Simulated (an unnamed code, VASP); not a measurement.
**CsCd: VASP beside the unnamed code**

The input INCAR:

```
SYSTEM = CsCd
  PREC = Accurate
  ENCUT = 600
  EDIFF = 1E-7
  ISMEAR = -1
  SIGMA = 0.05
  LREAL = .False.
  LASPH = .True.
  NELM = 100
  ALGO = Fast
  ISIF = 3
  LWAVE = .False.
  LCHARG = .False.
  GGA = PE
  IBRION = 2
  NSW = 70
  EDIFFG = -0.005
```

Contents of KPOINTS:

```
Automatic mesh
0
Gamma
  8 8 8
  0 0 0
```

Contents of POSCAR:

```
CsCd
1.0
    5.0642267848      0.0000000000      0.0000000000
    0.0000000000      5.0642267848      0.0000000000
    0.0000000000      0.0000000000      5.0642267848
Cs Cd
1 1
Direct
    0.0000000000      0.0000000000      0.0000000000
    0.5000000000      0.5000000000      0.5000000000
```

Input for the unnamed code:

```yaml
crystal:
  lattice:
    - [5.0642267848, 0.0, 0.0]
    - [0.0, 5.0642267848, 0.0]
    - [0.0, 0.0, 5.0642267848]
  atoms:
    - { symbol: Cs, position: [0.0, 0.0, 0.0] }
    - { symbol: Cd, position: [0.5, 0.5, 0.5] }
kpoints:
  mp_grid: { grid: [8, 8, 8] }
scf:
  occupations: { method: fermi_dirac, width: 0.05 }
hamiltonian:
  xc: pbe
  pseudopotentials: { kind: paw }
output:
  forces: true
  stress: true
relax:
  f_tol: 0.005
  max_steps: 50
  cell: {}
```

Alike in both runs: task relaxation of cell and atoms; functional PBE; k mesh 8 × 8 × 8; occupations fermi-dirac, width 0.05 eV; no spin polarisation.

```csv
,VASP,unnamed code
version,VASP 6.6.1,unnamed code
potentials or method,"VASP PAW PBE potentials, release 64 (Cs_sv, Cd)","PAW with the unnamed code's default frozen-core files, scalar-relativistic"
plane-wave cutoff (eV),600,420
valence electrons in the cell,21,29
```

VASP gave:

| Quantity | Value |
| --- | --- |
| relaxed volume (Å³/atom) | 52.86 |
| relaxed cell length with the largest relative difference (Å) | 4.728 |
| energy change over the relaxation (meV/atom) | -33 |

What did the unnamed code give for the same quantities?

Relaxed volume (Å³/atom): 52.97; relaxed cell length with the largest relative difference (Å): 4.732; energy change over the relaxation (meV/atom): -32.

The two sets of potentials don't hold the same shells in valence.

Caveats: the volume moved by over 15 %. Spin-orbit coupling is left out, which matters for the levels of Cs.

Cost of the runs:

|  | VASP | unnamed code |
| --- | --- | --- |
| wall time | not given | 20 s |
| run on | 1 core | 1 thread |
| processor | Intel Xeon Platinum 8488C (Sapphire Rapids) | Arm Neoverse V2 |
| launch command | `mpirun -np 1 vasp_std > vasp.out` | `dft run input.yaml --threads 1 --pin off --max-ram 2048MiB --backend cpu --events-out ev --progress --plain --runs-dir out` |

Each time is that of a single run on a host shared with other jobs, which can slow it. The unnamed code's time covers its whole relaxation, of 6 steps. The unnamed code was a development build. These times show the scale of the cost.
